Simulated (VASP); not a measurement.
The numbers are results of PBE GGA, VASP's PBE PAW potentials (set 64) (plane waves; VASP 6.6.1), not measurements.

VASP ran on this input.

File POSCAR:
```
Ta
1.0
 -1.6430110000   1.6843770000   1.6550640000
  1.6430110000  -1.6843770000   1.6550640000
  1.6430110000   1.6843770000  -1.6550640000
Ta
1
Direct
  0.0000000000   0.0000000000   0.0000000000
```

**INCAR**
```
SYSTEM = Ta
PREC = Accurate
ENCUT = 400
EDIFF = 1E-3
NELM = 100
ALGO = Normal
LREAL = .FALSE.
LASPH = .TRUE.
ISMEAR = 1
SIGMA = 0.1
GGA = PE
LMAXMIX = 6
LWAVE = .FALSE.
LCHARG = .FALSE.
ISIF = 2
```

### KPOINTS
```
Automatic mesh
0
Gamma
14 14 14
0 0 0
```

POTCAR, in this order: Ta_pv (PBE.64 set). Program: vasp_std.

The resulting files:

File OSZICAR:
```
       N       E                     dE             d eps       ncg     rms          rms(c)
DAV:   1     0.365746499428E+02    0.36575E+02   -0.57778E+03  7720   0.955E+02
DAV:   2    -0.116937364068E+02   -0.48268E+02   -0.47528E+02  9700   0.217E+02
DAV:   3    -0.122830211951E+02   -0.58928E+00   -0.56951E+00  8822   0.242E+01
DAV:   4    -0.122867600326E+02   -0.37388E-02   -0.37289E-02  8684   0.161E+00
DAV:   5    -0.122867886027E+02   -0.28570E-04   -0.28569E-04  7992   0.116E-01    0.132E+01
DAV:   6    -0.119251278739E+02    0.36166E+00   -0.41396E-01  7971   0.781E+00    0.638E+00
DAV:   7    -0.118181635821E+02    0.10696E+00   -0.32891E-01  8099   0.659E+00    0.393E-01
DAV:   8    -0.118168231827E+02    0.13404E-02   -0.22906E-03  8127   0.602E-01    0.585E-02
DAV:   9    -0.118168488014E+02   -0.25619E-04   -0.31373E-05  3978   0.752E-02
   1 F= -.11816849E+02 E0= -.11817085E+02  d E =0.708253E-03
```

**OUTCAR**
```
------------------------ aborting loop because EDIFF is reached ----------------------------------------
  FORCE on cell =-STRESS in cart. coord.  units (eV):
  Direction    XX          YY          ZZ          XY          YZ          ZX
  --------------------------------------------------------------------------------------
  Total        0.0785389     -0.3145867      0.0095320      0.0000000      0.0000000      0.0000000
  in kB        6.8681703    -27.5103692      0.8335663      0.0000000      0.0000000      0.0000000
  external PRESSURE =      -6.6028775 kB  Pullay stress =       0.0000000 kB
  volume of cell :       18.32
      direct lattice vectors                 reciprocal lattice vectors
    -1.643011000  1.684377000  1.655064000     0.000000000  0.296845659  0.302103121
     1.643011000 -1.684377000  1.655064000     0.304319326  0.000000000  0.302103121
     1.643011000  1.684377000 -1.655064000     0.304319326  0.296845659  0.000000000
 POSITION                                       TOTAL-FORCE (eV/Angst)
 -----------------------------------------------------------------------------------
      0.00000      0.00000      0.00000         0.000000      0.000000      0.000000
 -----------------------------------------------------------------------------------
    total drift:                                0.000000     -0.000000      0.000000
  FREE ENERGIE OF THE ION-ELECTRON SYSTEM (eV)
  ---------------------------------------------------
  free  energy   TOTEN  =       -11.8168488014 eV

  energy  without entropy=      -11.8175570545  energy(sigma->0) =      -11.81708489
```
(Selected blocks of OUTCAR.)

The crystal is bcc Ta with its cell strained to a body-centred orthorhombic one (Immm). The cell was not relaxed at this level. The run is one of a series of settings (EDIFF = 1E-3 against the base run), some of them coarse on purpose.
